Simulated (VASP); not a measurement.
Input for VASP

**POSCAR**
```
TiN
1
    0.0000000000     2.1624000000     2.1624000000
    2.1624000000     0.0000000000     2.1624000000
    2.1624000000     2.1624000000     0.0000000000
Ti N
1 2
Direct
  0.0000000000   0.0000000000   0.0000000000
  0.5000000000   0.5000000000   0.5000000000
  0.5000000000   0.5000000000   0.5000000000
```

**KPOINTS**
```
Automatic mesh
0
Gamma
11 11 11
0 0 0
```

INCAR:
```
SYSTEM = TiN
PREC = Accurate
ENCUT = 520
EDIFF = 1E-6
NELM = 40
ALGO = Normal
LREAL = .FALSE.
LASPH = .TRUE.
ISMEAR = 1
SIGMA = 0.1
GGA = PE
LMAXMIX = 4
LWAVE = .FALSE.
LCHARG = .FALSE.
ISIF = 2
```

POTCAR, in this order: Ti_sv N (PBE.64 set). Program: vasp_std.

Q: Does this input run properly? What does VASP do?

A: There is a fault: one atom is typed twice, on or next to the same site. The run ends without an error.

standard output:
```
 POSCAR found type information on POSCAR TiN
 POSCAR found :  2 types and       3 ions
 Reading from existing POTCAR
 Reading from existing POTCAR
 LDA part: xc-table for (Slater+PW92), standard interpolation

 -----------------------------------------------------------------------------
|                                                                             |
|           W    W    AA    RRRRR   N    N  II  N    N   GGGG   !!!           |
|           W    W   A  A   R    R  NN   N  II  NN   N  G    G  !!!           |
|           W    W  A    A  R    R  N N  N  II  N N  N  G       !!!           |
|           W WW W  AAAAAA  RRRRR   N  N N  II  N  N N  G  GGG   !            |
|           WW  WW  A    A  R   R   N   NN  II  N   NN  G    G                |
|           W    W  A    A  R    R  N    N  II  N    N   GGGG   !!!           |
|                                                                             |
|     The distance between some ions is very small. Please check the          |
|     nearest-neighbor list in the OUTCAR file.                               |
|     I HOPE YOU KNOW WHAT YOU ARE DOING!                                     |
|                                                                             |
 -----------------------------------------------------------------------------

 POSCAR, INCAR and KPOINTS ok, starting setup
 WAVECAR not read
 entering main loop
       N       E                     dE             d eps       ncg     rms          rms(c)
DAV:   1    -0.225455384635E+03   -0.22546E+03   -0.14467E+04  1710   0.188E+03
DAV:   2    -0.473882026368E+03   -0.24843E+03   -0.24590E+03  1785   0.598E+02
DAV:   3    -0.488004810050E+03   -0.14123E+02   -0.13991E+02  2165   0.141E+02
DAV:   4    -0.488520670276E+03   -0.51586E+00   -0.51252E+00  2145   0.235E+01
DAV:   5    -0.488531094917E+03   -0.10425E-01   -0.10425E-01  2178   0.316E+00    0.402E+01
DAV:   6    -0.470655431479E+03    0.17876E+02   -0.11800E+01  2086   0.519E+01    0.209E+01
DAV:   7    -0.465161829563E+03    0.54936E+01   -0.15555E+01  2065   0.480E+01    0.108E+01
DAV:   8    -0.465208729039E+03   -0.46899E-01   -0.76137E-01  1806   0.109E+01    0.112E+01
DAV:   9    -0.465216892486E+03   -0.81634E-02   -0.10033E-02  2247   0.124E+00    0.120E+01
DAV:  10    -0.465153728328E+03    0.63164E-01   -0.11035E-01  2264   0.446E+00    0.254E+00
DAV:  11    -0.465153744356E+03   -0.16028E-04   -0.13159E-02  1995   0.128E+00    0.171E+00
DAV:  12    -0.465154436113E+03   -0.69176E-03   -0.63767E-03  2395   0.122E+00    0.100E+00
DAV:  13    -0.465153835159E+03    0.60095E-03   -0.33202E-03  2357   0.878E-01    0.361E-01
DAV:  14    -0.465153822583E+03    0.12576E-04   -0.21999E-04  2009   0.227E-01    0.111E-01
DAV:  15    -0.465153826667E+03   -0.40837E-05   -0.27023E-05  2105   0.611E-02    0.865E-02
DAV:  16    -0.465153824122E+03    0.25451E-05   -0.10295E-05  2420   0.479E-02    0.162E-02
DAV:  17    -0.465153824260E+03   -0.13847E-06   -0.39886E-07   924   0.817E-03
   1 F= -.46515382E+03 E0= -.46515432E+03  d E =0.147493E-02
```

File OUTCAR:
```
------------------------ aborting loop because EDIFF is reached ----------------------------------------
  FORCE on cell =-STRESS in cart. coord.  units (eV):
  Direction    XX          YY          ZZ          XY          YZ          ZX
  --------------------------------------------------------------------------------------
  Total       17.4698275     17.4698275     17.4698275     -0.0000000     -0.0000000      0.0000000
  in kB     1384.0797177   1384.0797177   1384.0797177     -0.0000000     -0.0000000      0.0000000
  external PRESSURE =    1384.0797177 kB  Pullay stress =       0.0000000 kB
  volume of cell :       20.22
      direct lattice vectors                 reciprocal lattice vectors
     0.000000000  2.162400000  2.162400000    -0.231224565  0.231224565  0.231224565
     2.162400000  0.000000000  2.162400000     0.231224565 -0.231224565  0.231224565
     2.162400000  2.162400000  0.000000000     0.231224565  0.231224565 -0.231224565
 POSITION                                       TOTAL-FORCE (eV/Angst)
 -----------------------------------------------------------------------------------
      0.00000      0.00000      0.00000         0.000000     -0.000000      0.000000
      2.16240      2.16240      2.16240        -0.000000      0.000000     -0.000000
      2.16240      2.16240      2.16240        -0.000000      0.000000     -0.000000
 -----------------------------------------------------------------------------------
    total drift:                                0.000000     -0.000000     -0.000000
  FREE ENERGIE OF THE ION-ELECTRON SYSTEM (eV)
  ---------------------------------------------------
  free  energy   TOTEN  =      -465.1538242602 eV

  energy  without entropy=     -465.1552991910  energy(sigma->0) =     -465.15431590
```
(Selected blocks of OUTCAR.)

To mend it, correct POSCAR.
**POSCAR**
```
TiN
1
    0.0000000000     2.1624000000     2.1624000000
    2.1624000000     0.0000000000     2.1624000000
    2.1624000000     2.1624000000     0.0000000000
Ti N
1 1
Direct
  0.0000000000   0.0000000000   0.0000000000
  0.5000000000   0.5000000000   0.5000000000
```
The mended run (PBE GGA, plane waves, VASP's PBE PAW potentials (set 64)) converges, and its OSZICAR ends with
```
   1 F= -.19585662E+02 E0= -.19585150E+02  d E =-.153476E-02
```
